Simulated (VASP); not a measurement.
VASP runs on GeIr (space group Pnma) share one base input (LDA (Ceperley-Alder, Perdew-Zunger), plane waves, VASP's LDA PAW potentials (set 64)) and change the settings named in each case.

INCAR:
```
SYSTEM = GeIr
PREC = Accurate
ENCUT = 300
EDIFF = 1E-6
NELM = 100
ALGO = Normal
LREAL = .FALSE.
LASPH = .TRUE.
ISMEAR = -1
SIGMA = 0.1
LMAXMIX = 6
LWAVE = .FALSE.
LCHARG = .FALSE.
ISIF = 2
```

File POSCAR:
```
GeIr
1.0
  5.6935060000   0.0000000000   0.0000000000
  0.0000000000   3.6637470000   0.0000000000
  0.0000000000   0.0000000000   6.4136390000
Ge Ir
4 4
Direct
  0.8063500000   0.7500000000   0.5788000000
  0.1936500000   0.2500000000   0.4212000000
  0.6936500000   0.2500000000   0.0788000000
  0.3063500000   0.7500000000   0.9212000000
  0.9977700000   0.7500000000   0.2094600000
  0.0022300000   0.2500000000   0.7905400000
  0.5022300000   0.2500000000   0.7094600000
  0.4977700000   0.7500000000   0.2905400000
```

File KPOINTS:
```
Automatic mesh
0
Gamma
3 5 3
0 0 0
```

POTCAR, in this order: Ge_d Ir (LDA.64 set). Program: vasp_std.

| change | E(σ→0) (eV/atom) | pressure (GPa) | largest force (eV/Å) | −TS (eV) |
|---|---|---|---|---|
| base run | -8.0163 | -17.98 | 0.216 | -0.1596 |
| GGA = PS, POTCAR Ge_d Ir (PBE.64 set) | -7.6534 | -14.92 | 0.154 | -0.1601 |
| GGA_COMPAT = .FALSE., LNONCOLLINEAR = .TRUE., LSORBIT = .TRUE., MAGMOM = 0.0 0.0 0.0 0.0 0.0 0.0 0.0 0.0 0.0 0.0 0.0 0.0 0.0 0.0 0.0 0.0 0.0 0.0 0.0 0.0 0.0 0.0 0.0 0.0, program vasp_ncl | -8.2021 | -17.55 | 0.158 | -0.1655 |
| KPOINTS 2×2×2 Γ-centred mesh | -7.9780 | -17.65 | 0.265 | -0.2213 |
 Energies of different potentials or functionals have different zeros.  Unless said otherwise, spin-orbit coupling is left out, though it shifts the bands of the heavy elements here. At 300 eV the pressure can carry a Pulay error.

Left out are runs that ran out of time, are held back, or changed the cell or the kind of run, fixed moments of cells without a moment, rows past the twelfth, gaps on odd meshes, pressures of charged cells and columns that move by less than the noise.

The structure comes from a computed database's GeIr entry; how it stands against other phases isn't given here. The cell was not relaxed at this level, forces remain on its atoms, its lattice was scaled by up to 2.5 %.
